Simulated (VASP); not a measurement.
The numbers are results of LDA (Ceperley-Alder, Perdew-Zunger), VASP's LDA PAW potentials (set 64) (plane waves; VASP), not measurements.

Input for VASP

KPOINTS:
```
Automatic mesh
0
Gamma
4 4 4
0.5 0.5 0.5
```

### POSCAR
```
MoSe2
1.0
  3.2535320000   0.0000000000   0.0000000000
 -1.6267660000   2.8176420000   0.0000000000
  0.0000000000   0.0000000000  13.5939080000
Mo Se
2 4
Cart
  0.0000000000   0.0000000000   3.3984770000
  0.0000000000   0.0000000000  10.1954310000
 -0.0000016268   1.8784289392   5.0154723566
  1.6267676268   0.9392130608   8.5784356434
  1.6267676268   0.9392130608  11.8124263566
 -0.0000016268   1.8784289392   1.7814816434
```

INCAR:
```
SYSTEM = MoSe2
PREC = Accurate
ENCUT = 300
EDIFF = 1E-6
NELM = 100
ALGO = Normal
LREAL = .FALSE.
LASPH = .TRUE.
ISMEAR = 0
SIGMA = 0.01
LMAXMIX = 4
LWAVE = .FALSE.
LCHARG = .FALSE.
ISIF = 3
IBRION = 2
NSW = 50
EDIFFG = -0.01
```

POTCAR, in this order: Mo_sv Se (LDA.64 set). Program: vasp_std.

Output of the run:

### OSZICAR
```
...
DAV:   3    -0.451830528589E+02    0.99044E-01   -0.53471E-01   816   0.346E+00    0.838E-01
DAV:   4    -0.451688395001E+02    0.14213E-01   -0.87194E-02   823   0.169E+00    0.608E-01
DAV:   5    -0.451685729911E+02    0.26651E-03   -0.37083E-03   939   0.301E-01    0.262E-01
DAV:   6    -0.451684326082E+02    0.14038E-03   -0.13431E-03   905   0.150E-01    0.407E-02
DAV:   7    -0.451684224114E+02    0.10197E-04   -0.18956E-04   907   0.798E-02    0.130E-02
DAV:   8    -0.451684204565E+02    0.19549E-05   -0.97278E-06   809   0.180E-02    0.548E-03
DAV:   9    -0.451684204063E+02    0.50130E-07   -0.58373E-07   589   0.413E-03
   9 F= -.45168420E+02 E0= -.45168420E+02  d E =-.312270E-01
       N       E                     dE             d eps       ncg     rms          rms(c)
DAV:   1    -0.469494313477E+02   -0.17810E+01   -0.72391E+01   752   0.552E+01    0.994E+00
DAV:   2    -0.455859649843E+02    0.13635E+01   -0.12839E+01   816   0.214E+01    0.519E+00
DAV:   3    -0.452397807818E+02    0.34618E+00   -0.19957E+00   823   0.679E+00    0.175E+00
DAV:   4    -0.451852843722E+02    0.54496E-01   -0.32573E-01   874   0.338E+00    0.130E+00
DAV:   5    -0.451819371769E+02    0.33472E-02   -0.21118E-02   945   0.780E-01    0.587E-01
DAV:   6    -0.451816851208E+02    0.25206E-03   -0.41591E-03   906   0.267E-01    0.131E-01
DAV:   7    -0.451816459033E+02    0.39217E-04   -0.86162E-04   916   0.168E-01    0.426E-02
DAV:   8    -0.451816228355E+02    0.23068E-04   -0.10951E-04   959   0.586E-02    0.126E-02
DAV:   9    -0.451816223847E+02    0.45085E-06   -0.31154E-06   774   0.951E-03
  10 F= -.45181622E+02 E0= -.45181622E+02  d E =-.444289E-01
       N       E                     dE             d eps       ncg     rms          rms(c)
DAV:   1    -0.451864805007E+02   -0.48577E-02   -0.19344E+00   744   0.853E+00    0.187E+00
DAV:   2    -0.451789583214E+02    0.75222E-02   -0.12724E-01   863   0.209E+00    0.520E-01
DAV:   3    -0.451758862712E+02    0.30721E-02   -0.32765E-02   829   0.764E-01    0.446E-01
DAV:   4    -0.451743314995E+02    0.15548E-02   -0.91196E-03   939   0.565E-01    0.623E-02
DAV:   5    -0.451743432225E+02   -0.11723E-04   -0.37824E-04   879   0.107E-01    0.544E-02
DAV:   6    -0.451743392148E+02    0.40076E-05   -0.49975E-05   888   0.449E-02    0.165E-02
DAV:   7    -0.451743385203E+02    0.69455E-06   -0.15791E-05   917   0.213E-02    0.717E-03
DAV:   8    -0.451743384752E+02    0.45069E-07   -0.95416E-07   512   0.474E-03
  11 F= -.45174338E+02 E0= -.45174338E+02  d E =0.728391E-02
       N       E                     dE             d eps       ncg     rms          rms(c)
DAV:   1    -0.451895595045E+02   -0.15221E-01   -0.11616E+00   744   0.660E+00    0.150E+00
DAV:   2    -0.451849410979E+02    0.46184E-02   -0.74103E-02   848   0.160E+00    0.390E-01
DAV:   3    -0.451830573663E+02    0.18837E-02   -0.16299E-02   828   0.555E-01    0.322E-01
DAV:   4    -0.451823161632E+02    0.74120E-03   -0.45778E-03   932   0.405E-01    0.499E-02
DAV:   5    -0.451823164824E+02   -0.31924E-06   -0.18336E-04   857   0.772E-02    0.459E-02
DAV:   6    -0.451823152951E+02    0.11873E-05   -0.38679E-05   927   0.371E-02    0.124E-02
DAV:   7    -0.451823143852E+02    0.90990E-06   -0.78739E-06   871   0.182E-02
  12 F= -.45182314E+02 E0= -.45182314E+02  d E =-.692001E-03
       N       E                     dE             d eps       ncg     rms          rms(c)
DAV:   1    -0.451858049833E+02   -0.34897E-02   -0.10422E-01   744   0.224E+00    0.454E-01
DAV:   2    -0.451836832054E+02    0.21218E-02   -0.28883E-02   839   0.103E+00    0.240E-01
DAV:   3    -0.451827085325E+02    0.97467E-03   -0.52739E-03   807   0.338E-01    0.631E-02
DAV:   4    -0.451826197125E+02    0.88820E-04   -0.65364E-04   836   0.149E-01    0.486E-02
DAV:   5    -0.451826254638E+02   -0.57513E-05   -0.31288E-05   949   0.279E-02    0.327E-02
DAV:   6    -0.451826212560E+02    0.42078E-05   -0.25901E-05   807   0.227E-02    0.351E-03
DAV:   7    -0.451826211702E+02    0.85767E-07   -0.27197E-06   697   0.952E-03
  13 F= -.45182621E+02 E0= -.45182621E+02  d E =-.306785E-03
       N       E                     dE             d eps       ncg     rms          rms(c)
DAV:   1    -0.451895580285E+02   -0.69368E-02   -0.21887E-01   744   0.325E+00    0.657E-01
DAV:   2    -0.451851223358E+02    0.44357E-02   -0.60899E-02   839   0.150E+00    0.349E-01
DAV:   3    -0.451830602989E+02    0.20620E-02   -0.11129E-02   807   0.491E-01    0.912E-02
DAV:   4    -0.451828740289E+02    0.18627E-03   -0.13726E-03   836   0.215E-01    0.700E-02
DAV:   5    -0.451828862351E+02   -0.12206E-04   -0.66438E-05   956   0.406E-02    0.477E-02
DAV:   6    -0.451828773772E+02    0.88579E-05   -0.54760E-05   918   0.331E-02    0.502E-03
DAV:   7    -0.451828772004E+02    0.17679E-06   -0.56021E-06   767   0.133E-02
  14 F= -.45182877E+02 E0= -.45182877E+02  d E =-.562815E-03
       N       E                     dE             d eps       ncg     rms          rms(c)
DAV:   1    -0.452094596889E+02   -0.26582E-01   -0.87183E-01   744   0.648E+00    0.131E+00
DAV:   2    -0.451919335041E+02    0.17526E-01   -0.24677E-01   846   0.301E+00    0.702E-01
DAV:   3    -0.451834784452E+02    0.84551E-02   -0.45272E-02   814   0.988E-01    0.181E-01
DAV:   4    -0.451827348906E+02    0.74355E-03   -0.54967E-03   835   0.427E-01    0.137E-01
DAV:   5    -0.451827853754E+02   -0.50485E-04   -0.27569E-04   941   0.817E-02    0.967E-02
DAV:   6    -0.451827500468E+02    0.35329E-04   -0.22007E-04   918   0.669E-02    0.978E-03
DAV:   7    -0.451827493831E+02    0.66370E-06   -0.22439E-05   863   0.263E-02    0.380E-03
DAV:   8    -0.451827493398E+02    0.43339E-07   -0.52673E-07   575   0.363E-03
  15 F= -.45182749E+02 E0= -.45182749E+02  d E =-.434955E-03
       N       E                     dE             d eps       ncg     rms          rms(c)
DAV:   1    -0.451948668861E+02   -0.12118E-01   -0.39271E-01   744   0.434E+00    0.882E-01
DAV:   2    -0.451867344290E+02    0.81325E-02   -0.10517E-01   831   0.197E+00    0.457E-01
DAV:   3    -0.451832610273E+02    0.34734E-02   -0.18964E-02   807   0.642E-01    0.123E-01
DAV:   4    -0.451829249322E+02    0.33610E-03   -0.24691E-03   808   0.291E-01    0.972E-02
DAV:   5    -0.451829453918E+02   -0.20460E-04   -0.11544E-04   964   0.533E-02    0.611E-02
DAV:   6    -0.451829292764E+02    0.16115E-04   -0.97175E-05   895   0.428E-02    0.716E-03
DAV:   7    -0.451829289094E+02    0.36700E-06   -0.10732E-05   799   0.188E-02    0.270E-03
DAV:   8    -0.451829288863E+02    0.23125E-07   -0.29169E-07   540   0.334E-03
  16 F= -.45182929E+02 E0= -.45182929E+02  d E =-.614501E-03
       N       E                     dE             d eps       ncg     rms          rms(c)
DAV:   1    -0.451834031632E+02   -0.47425E-03   -0.30968E-02   744   0.102E+00    0.137E-01
DAV:   2    -0.451831459015E+02    0.25726E-03   -0.34964E-03   838   0.339E-01    0.101E-01
DAV:   3    -0.451830520239E+02    0.93878E-04   -0.40770E-04   847   0.107E-01    0.380E-02
DAV:   4    -0.451830316653E+02    0.20359E-04   -0.10424E-04   851   0.538E-02    0.170E-02
DAV:   5    -0.451830311729E+02    0.49236E-06   -0.64966E-06   784   0.119E-02
  17 F= -.45183031E+02 E0= -.45183031E+02  d E =-.102287E-03
       N       E                     dE             d eps       ncg     rms          rms(c)
DAV:   1    -0.451832986507E+02   -0.26699E-03   -0.20452E-02   744   0.833E-01    0.110E-01
DAV:   2    -0.451831313628E+02    0.16729E-03   -0.22951E-03   838   0.275E-01    0.824E-02
DAV:   3    -0.451830705796E+02    0.60783E-04   -0.26269E-04   861   0.862E-02    0.316E-02
DAV:   4    -0.451830574331E+02    0.13147E-04   -0.67794E-05   844   0.434E-02    0.142E-02
DAV:   5    -0.451830570737E+02    0.35940E-06   -0.44305E-06   767   0.982E-03
  18 F= -.45183057E+02 E0= -.45183057E+02  d E =-.128187E-03
```

File OUTCAR:
```
------------------------ aborting loop because EDIFF is reached ----------------------------------------
  FORCE on cell =-STRESS in cart. coord.  units (eV):
  Direction    XX          YY          ZZ          XY          YZ          ZX
  --------------------------------------------------------------------------------------
  Total       -0.0179250     -0.0179250      0.0365399      0.0000000      0.0000000      0.0000000
  in kB       -0.2441189     -0.2441191      0.4976330      0.0000000      0.0000000      0.0000000
  external PRESSURE =       0.0031317 kB  Pullay stress =       0.0000000 kB
  volume of cell :      117.64
      direct lattice vectors                 reciprocal lattice vectors
     3.260232135 -0.000000000  0.000000000     0.306726625  0.177088660  0.000000000
    -1.630116067  2.823444490 -0.000000000     0.000000000  0.354177319  0.000000000
    -0.000000000 -0.000000000 12.780296059    -0.000000000 -0.000000000  0.078245449
  FREE ENERGIE OF THE ION-ELECTRON SYSTEM (eV)
  ---------------------------------------------------
  free  energy   TOTEN  =       -45.1830570737 eV

  energy  without entropy=      -45.1830570737  energy(sigma->0) =      -45.18305707

 reached required accuracy - stopping structural energy minimisation
```
(Selected blocks of OUTCAR.)

### CONTCAR
```
MoSe2
   1.00000000000000
     3.2602321346982674   -0.0000000000000000    0.0000000000000000
    -1.6301160673491337    2.8234444901072444   -0.0000000000000000
    -0.0000000000000000   -0.0000000000000000   12.7802960587751162
  Mo              Se
     2     4
Direct
     0.0000000000000000    0.0000000000000000    0.2500000000000000
     0.0000000000000000    0.0000000000000000    0.7500000000000000
     0.3333330000000032    0.6666669999999968    0.3795303995066778
     0.6666669999999968    0.3333330000000032    0.6204696004933223
     0.6666669999999968    0.3333330000000032    0.8795303995066777
     0.3333330000000032    0.6666669999999968    0.1204696004933222
```

At this cut-off the stress carries a Pulay error, which pulls relaxed volumes low.  Energy and stress use the plane-wave basis of the starting cell.

The structure comes from a computed database's MoSe2 entry; how it stands against other phases isn't given here. This run relaxes it. Symmetry was kept, so distortions that lower it aren't found. The k-mesh is coarse (spacing up to 0.56 per Å, 2π included), so the numbers may not be converged in it. The run is one of a series of settings (EDIFFG = -0.01, IBRION = 2, ISIF = 3, NSW = 50, KPOINTS 4×4×4 Γ-centred mesh shifted by (0.5, 0.5, 0.5) against the base run), some of them coarse on purpose.
